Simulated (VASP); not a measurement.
# KPt (Fm-3m) in VASP: reference runs

Reference runs on KPt: the cell as given.

All numbers are computed with VASP 6.6.1; they aren't measurements. Logs are shortened: lines on timing, memory, paths and dates and some standing lists are left out, and cuts for length are marked.

## Step 1: Starting point

Symmetry: Fm-3m, No. 225, cubic system. Conventional cell: a = 5.623 Å, b = 5.623 Å, c = 5.623 Å, α = 90.00°, β = 90.00°, γ = 90.00°. Around K (site symmetry m-3m) lie 6 Pt at 2.81 Å. Pt (site symmetry m-3m) is surrounded by 6 K at 2.81 Å.

The cell was built by a generator and needn't be a form met in nature.

## Step 2: Single point, PBE

File INCAR:

```
PREC = Accurate ; ENCUT = 520
EDIFF = 1E-7 ; ISMEAR = -1
SIGMA = 0.05 ; LREAL = False
LASPH = True ; NELM = 60
ALGO = Normal ; ISIF = 2
LWAVE = False ; LCHARG = False
GGA = PE ; NBANDS = 16
```

File KPOINTS:

```
Automatic mesh
0
Gamma
  8 8 8
```

File POSCAR:

```
KPt
1.0
    0.0000000000      2.8116960300      2.8116960300
    2.8116960300      0.0000000000      2.8116960300
    2.8116960300      2.8116960300      0.0000000000
K Pt
1 1
Direct
    0.0000000000      0.0000000000      0.0000000000
    0.5000000000      0.5000000000      0.5000000000
```

Potentials or basis: VASP PAW PBE potentials, release 64 (K_sv, Pt).

The run is started by

```sh
$ cat potpaw_PBE.64/K_sv/POTCAR potpaw_PBE.64/Pt/POTCAR > POTCAR
$ mpirun -np 1 vasp_std > vasp.out
```

OUTCAR:

```text
PREC = Accurate
   ENCUT = 520
   EDIFF = 1E-7
   ISMEAR = -1
   LREAL = False
   LASPH = True
   NELM = 60
   ISIF = 2
   GGA = PE

 ion  position               nearest neighbor table
   1  0.000  0.000  0.000-   2 2.81   2 2.81   2 2.81   2 2.81   2 2.81   2 2.81
   2  0.500  0.500  0.500-   1 2.81   1 2.81   1 2.81   1 2.81   1 2.81   1 2.81

  LATTYP: Found a face centered cubic cell.
 ALAT       =     5.6233920600

  Lattice vectors:

 A1 = (   0.0000000000,   2.8116960300,   2.8116960300)
 A2 = (   2.8116960300,   0.0000000000,   2.8116960300)
 A3 = (   2.8116960300,   2.8116960300,   0.0000000000)

Analysis of symmetry for initial positions (statically):
=====================================================================
 Subroutine PRICEL returns:
 Original cell was already a primitive cell.

 Routine SETGRP: Setting up the symmetry group for a
 face centered cubic supercell.

 Subroutine GETGRP returns: Found 48 space group operations
 (whereof 48 operations were pure point group operations)
 out of a pool of 48 trial point group operations.

The static configuration has the point symmetry O_h .

Analysis of symmetry for dynamics (positions and initial velocities):
=====================================================================
 Subroutine PRICEL returns:
 Original cell was already a primitive cell.

 Routine SETGRP: Setting up the symmetry group for a
 face centered cubic supercell.

 Subroutine GETGRP returns: Found 48 space group operations
 (whereof 48 operations were pure point group operations)
 out of a pool of 48 trial point group operations.

The dynamic configuration has the point symmetry O_h .

 Subroutine INISYM returns: Found 48 space group operations
 (whereof 48 operations are pure point group operations),
 and found     1 'primitive' translations

----------------------------------------------------------------------------------------

                                     Primitive cell

  volume of cell :      44.4565

  direct lattice vectors                    reciprocal lattice vectors
     0.000000000  2.811696030  2.811696030    -0.177828611  0.177828611  0.177828611
     2.811696030  0.000000000  2.811696030     0.177828611 -0.177828611  0.177828611
     2.811696030  2.811696030  0.000000000     0.177828611  0.177828611 -0.177828611

  length of vectors
     3.976338659  3.976338659  3.976338659     0.308008190  0.308008190  0.308008190

  position of ions in fractional coordinates (direct lattice)
     0.000000000  0.000000000  0.000000000
     0.500000000  0.500000000  0.500000000

  ion indices of the primitive-cell ions
   primitive index   ion index
                 1           1
                 2           2

----------------------------------------------------------------------------------------

 KPOINTS: Automatic mesh

Automatic generation of k-mesh.
 Grid dimensions read from file:
 generate k-points for:    8    8    8

 Generating k-lattice:

  Cartesian coordinates                     Fractional coordinates (reciprocal lattice)
    -0.022228576  0.022228576  0.022228576     0.125000000  0.000000000  0.000000000
     0.022228576 -0.022228576  0.022228576     0.000000000  0.125000000  0.000000000
     0.022228576  0.022228576 -0.022228576     0.000000000  0.000000000  0.125000000

  Length of vectors
     0.038501024  0.038501024  0.038501024

  Shift w.r.t. Gamma in fractional coordinates (k-lattice)
     0.000000000  0.000000000  0.000000000

 Subroutine IBZKPT returns following result:
 ===========================================

 Found     29 irreducible k-points:

 Following reciprocal coordinates:
            Coordinates               Weight
  0.000000  0.000000  0.000000      1.000000
  0.125000  0.000000  0.000000      8.000000
  0.250000  0.000000  0.000000      8.000000
  0.375000  0.000000  0.000000      8.000000
  0.500000  0.000000  0.000000      4.000000
  0.125000  0.125000  0.000000      6.000000
[... 16 lines left out ...]
  0.500000  0.250000  0.125000     48.000000
 -0.375000  0.250000  0.125000     24.000000
 [... further k-points ...]
   k-points           NKPTS =     29   k-points in BZ     NKDIM =     29   number of bands    NBANDS=     16
   number of dos      NEDOS =    301   number of ions     NIONS =      2
   total plane-waves  NPLWV =  27000
   dimension x,y,z NGX =    30 NGY =   30 NGZ =   30
   dimension x,y,z NGXF=    60 NGYF=   60 NGZF=   60
   ions per type =               1   1
   NGX,Y,Z   is equivalent  to a cutoff of  12.54, 12.54, 12.54 a.u.
   NGXF,Y,Z  is equivalent  to a cutoff of  25.09, 25.09, 25.09 a.u.
 SYSTEM =  unknown system
   PREC   = accura    normal or accurate (medium, high low for compatibility)
   ISTART =      0    job   : 0-new  1-cont  2-samecut
   ICHARG =      2    charge: 1-file 2-atom 10-const
   ISPIN  =      1    spin polarized calculation?
   LNONCOLLINEAR =      F non collinear calculations
   LSORBIT =      F    spin-orbit coupling
   LASPH  =      T    aspherical Exc in radial PAW
   ENCUT  =  520.0 eV  38.22 Ry    6.18 a.u.   7.39  7.39  7.39*2*pi/ulx,y,z
   NELM   =     60;   NELMIN=  2; NELMDL= -5     # of ELM steps
   EDIFF  = 0.1E-06   stopping-criterion for ELM
   LREAL  =      F    real-space projection
   EDIFFG = 0.1E-05   stopping-criterion for IOM
   NSW    =      0    number of steps for IOM
   IBRION =     -1    ionic relax: 0-MD 1-quasi-New 2-CG
   NFREE  =      0    steps in history (QN), initial steepest desc. (CG)
   ISIF   =      2    stress and relaxation
   ISYM   =      2    0-nonsym 1-usesym 2-fastsym
   POTIM  = 0.5000    time-step for ionic-motion
   TEBEG  =    0.0;   TEEND  =   0.0 temperature during run
   PSTRESS=    0.0 pullay stress
   NELECT =      19.0000    total number of electrons
   NUPDOWN=      -1.0000    fix difference up-down
   EMIN   =  10.00;   EMAX   =-10.00  energy-range for DOS
   EFERMI =   0.00;   METHOD = LEGACY
   ISMEAR =    -1;   SIGMA  =   0.05  broadening in eV -4-tet -1-fermi 0-gaus
   EFERMI_NEDOS =   21; number of points for ismear=-14 and -15
   IALGO  =     38    algorithm
   IMIX   =      4    mixing-type and parameters
     AMIX     =   0.40;   BMIX     =  1.00
     AMIX_MAG =   1.60;   BMIX_MAG =  1.00
  volume/ion in A,a.u.               =      22.23       150.00
  Fermi-wavevector in a.u.,A,eV,Ry     =   1.233146  2.330307 20.689671  1.520648
  Thomas-Fermi vector in A             =   2.367887
   LORBIT       =      0    0 simple, 1 ext, 2 COOP (PROOUT), +10 PAW based schemes
   GGA     = PE    functional components
   LHFCALC =     F    Hartree Fock is set to
   AEXX    =    0.0000 exact exchange contribution
   IVDW    =     0    specifies the selected vdW correction
   LEPSILON=     F    determine dielectric tensor
   LRPA    =     F    only Hartree local field effects (RPA)
 non-spin polarized calculation
  energy-cutoff  :      520.00
  volume of cell :       44.46
 maximum number of plane-waves:      1243
 NGX is ok and might be reduce to    30
   NGX = 15   NGY = 15   NGZ = 15

 number of electron      19.0000002 magnetization

 Free energy of the ion-electron system (eV)
  ---------------------------------------------------
  ext. energy  EPLUGINS =         0.00000000
  ---------------------------------------------------
  free energy    TOTEN  =        -4.42896299 eV

  energy without entropy =       -4.41460652  energy(sigma->0) =       -4.42178475

 E-fermi :   3.2204     XC(G=0): -10.1921

 val. band max:        3.1836220116   @ k =  -0.3750   0.3750   0.0000
 cond. band min:       3.3032202420   @ k =   0.5000   0.2500   0.0000
 fundamental gap:      0.1195982304
 Fermi energy:         3.2204346946

 k-point     1 :       0.0000    0.0000    0.0000
  band No.  band energies     occupation
      1     -25.6431      2.00000
      2      -9.0995      2.00000
      3      -9.0995      2.00000
      4      -9.0995      2.00000
      5      -0.4428      2.00000
      6       1.6424      2.00000
[... 8 lines left out ...]
     15      14.4105      0.00000
     16      14.4105      0.00000

 k-point     2 :       0.1250    0.0000    0.0000
  band No.  band energies     occupation
      1     -25.6345      2.00000
      2      -9.1976      2.00000
      3      -9.1251      2.00000
      4      -9.1251      2.00000
      5      -0.0965      2.00000
      6       1.6556      2.00000
[... 8 lines left out ...]
     15      13.0335      0.00000
     16      13.7830      0.00000

 k-point     3 :       0.2500    0.0000    0.0000
  band No.  band energies     occupation
      1     -25.6137      2.00000
      2      -9.4202      2.00000
      3      -9.1860      2.00000
      4      -9.1860      2.00000
      5       0.8288      2.00000
      6       1.7478      2.00000
[... 8 lines left out ...]
     15      12.7327      0.00000
     16      13.5314      0.00000

 k-point     4 :       0.3750    0.0000    0.0000
  band No.  band energies     occupation
      1     -25.5929      2.00000
      2      -9.6259      2.00000
      3      -9.2455      2.00000
      4      -9.2455      2.00000
      5       1.5665      2.00000
      6       2.1848      2.00000
[... 8 lines left out ...]
     15      12.7544      0.00000
     16      13.4369      0.00000
[... 324 lines left out ...]
 k-point    22 :       0.3750    0.2500    0.1250
  band No.  band energies     occupation
      1     -25.6018      2.00000
      2      -9.4905      2.00000
      3      -9.2239      2.00000
      4      -9.2180      2.00000
      5       1.1881      2.00000
      6       1.4566      2.00000
[... 8 lines left out ...]
     15      13.5422      0.00000
     16      15.3880      0.00000

 k-point    23 :       0.5000    0.2500    0.1250
  band No.  band energies     occupation
      1     -25.5872      2.00000
      2      -9.5665      2.00000
      3      -9.2963      2.00000
      4      -9.2671      2.00000
      5       1.5848      2.00000
      6       1.8352      2.00000
[... 8 lines left out ...]
     15      13.1794      0.00000
     16      14.3399      0.00000

 k-point    24 :      -0.3750    0.2500    0.1250
  band No.  band energies     occupation
      1     -25.5812      2.00000
      2      -9.5912      2.00000
      3      -9.3338      2.00000
      4      -9.2857      2.00000
      5       1.7417      2.00000
      6       2.0111      2.00000
[... 8 lines left out ...]
     15      12.9783      0.00000
     16      13.7267      0.00000

 [... further k-points ...]
[... 5 lines left out ...]
  --------------------------------------------------------------------------------------
  -------------------------------------------------------------------------------------
  Total        4.0166200      4.0166200      4.0166200      0.0000000      0.0000000     -0.0000000
  in kB      144.7558852    144.7558852    144.7558852      0.0000000      0.0000000     -0.0000000
  external PRESSURE =     144.7558852 kB  Pullay stress =       0.0000000 kB

 VOLUME and BASIS-vectors are now :
 -----------------------------------------------------------------------------
  energy-cutoff  :      520.00
  volume of cell :       44.46
      direct lattice vectors                 reciprocal lattice vectors
     0.000000000  2.811696030  2.811696030    -0.177828611  0.177828611  0.177828611
     2.811696030  0.000000000  2.811696030     0.177828611 -0.177828611  0.177828611
     2.811696030  2.811696030  0.000000000     0.177828611  0.177828611 -0.177828611

 POSITION                                       TOTAL-FORCE (eV/Angst)
 -----------------------------------------------------------------------------------
      0.00000      0.00000      0.00000         0.000000     -0.000000      0.000000
      2.81170      2.81170      2.81170        -0.000000      0.000000     -0.000000
 -----------------------------------------------------------------------------------
    total drift:                                0.000000      0.000000      0.000000

  FREE ENERGIE OF THE ION-ELECTRON SYSTEM (eV)
  ---------------------------------------------------
  free  energy   TOTEN  =        -4.4289629907 eV

  energy  without entropy=       -4.4146065157  energy(sigma->0) =       -4.42178475
```

It took 18 s on 1 thread of Intel Xeon Platinum 8488C (Sapphire Rapids), shared host; peak memory 0.17 GiB.

Results:

* Free energy: -4.4290 eV
* Pressure: 14.5 GPa
* Band gap on the k mesh: none (metal or under the smearing width)

The run has no spin-orbit coupling, so splittings on Pt are missing.
